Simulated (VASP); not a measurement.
Output of a VASP run:

### OSZICAR
```
       N       E                     dE             d eps       ncg     rms          rms(c)
DAV:   1     0.158769050789E+03    0.15877E+03   -0.11225E+04   816   0.123E+03
DAV:   2     0.211612271744E+01   -0.15665E+03   -0.15386E+03  1022   0.273E+02
DAV:   3    -0.657152253590E+01   -0.86876E+01   -0.86758E+01   962   0.663E+01
DAV:   4    -0.670276104794E+01   -0.13124E+00   -0.13123E+00  1235   0.749E+00
DAV:   5    -0.670341858422E+01   -0.65754E-03   -0.65753E-03  1031   0.490E-01    0.697E+00
DAV:   6    -0.639978654051E+01    0.30363E+00   -0.73277E-01   862   0.990E+00    0.567E+00
DAV:   7    -0.637591930470E+01    0.23867E-01   -0.22440E-01   930   0.323E+00    0.221E+00
DAV:   8    -0.637428511312E+01    0.16342E-02   -0.30846E-02   887   0.216E+00    0.402E-01
DAV:   9    -0.637403306470E+01    0.25205E-03   -0.28399E-03   984   0.648E-01    0.140E-01
DAV:  10    -0.637402716276E+01    0.59019E-05   -0.29378E-04   915   0.177E-01    0.374E-02
DAV:  11    -0.637403127006E+01   -0.41073E-05   -0.17986E-05   964   0.390E-02    0.169E-02
DAV:  12    -0.637403159807E+01   -0.32801E-06   -0.15782E-06  1049   0.110E-02    0.943E-03
DAV:  13    -0.637403153416E+01    0.63909E-07   -0.90378E-07   999   0.934E-03
   1 F= -.63740315E+01 E0= -.63740315E+01  d E =-.953710E-16
```

### OUTCAR
```
------------------------ aborting loop because EDIFF is reached ----------------------------------------
  FORCE on cell =-STRESS in cart. coord.  units (eV):
  Direction    XX          YY          ZZ          XY          YZ          ZX
  --------------------------------------------------------------------------------------
  Total        0.1280194      0.1280194      0.1723535      0.0000000      0.0000000      0.0000000
  in kB        1.9391749      1.9391752      2.6107271      0.0000000      0.0000000      0.0000000
  external PRESSURE =       2.1630257 kB  Pullay stress =       0.0000000 kB
  volume of cell :      105.77
      direct lattice vectors                 reciprocal lattice vectors
     2.110718210 -3.655871464  0.000000000     0.236886192 -0.136766296  0.000000000
     2.110718210  3.655871464  0.000000000     0.236886192  0.136766296  0.000000000
     0.000000000  0.000000000  6.853589488     0.000000000  0.000000000  0.145908943
  FREE ENERGIE OF THE ION-ELECTRON SYSTEM (eV)
  ---------------------------------------------------
  free  energy   TOTEN  =        -6.3740315342 eV

  energy  without entropy=       -6.3740315342  energy(sigma->0) =       -6.37403153
```
(Selected blocks of OUTCAR.)

**POSCAR**
```
CdI2
1
    2.1107182098    -3.6558714641     0.0000000000
    2.1107182098     3.6558714641     0.0000000000
    0.0000000000     0.0000000000     6.8535894882
Cd I
1 2
Direct
  1.0000000000   0.0000000000   0.0000000000
  0.3333330000   0.6666670000   0.2485938320
  0.6666670000   0.3333330000   0.7514061680
```

Write an INCAR and KPOINTS that could have produced this output.

Several could match; the one computed here: the input of the run itself, PBEsol GGA, plane waves, VASP's PBE PAW potentials (set 64).

File KPOINTS:
```
kpoints
0
gamma
  6 6 4
0 0 0
```

**INCAR**
```
ALGO=Normal
EDIFF=1E-7
ENCUT=480
GGA=PS
ISIF=2
ISMEAR=0
LASPH=.TRUE.
LCHARG=.FALSE.
LMAXMIX=4
LREAL=.FALSE.
LWAVE=.FALSE.
NELM=100
PREC=Accurate
SIGMA=0.05
SYSTEM=CdI2
```

POTCAR, in this order: Cd I (PBE.64 set). Program: vasp_std.

Without a dispersion term in the relaxation, distances and binding between the weakly bound layers, chains or molecules are unreliable, and so is what depends on them.

The compound is CdI2 in the 1T layered structure. It was relaxed first.
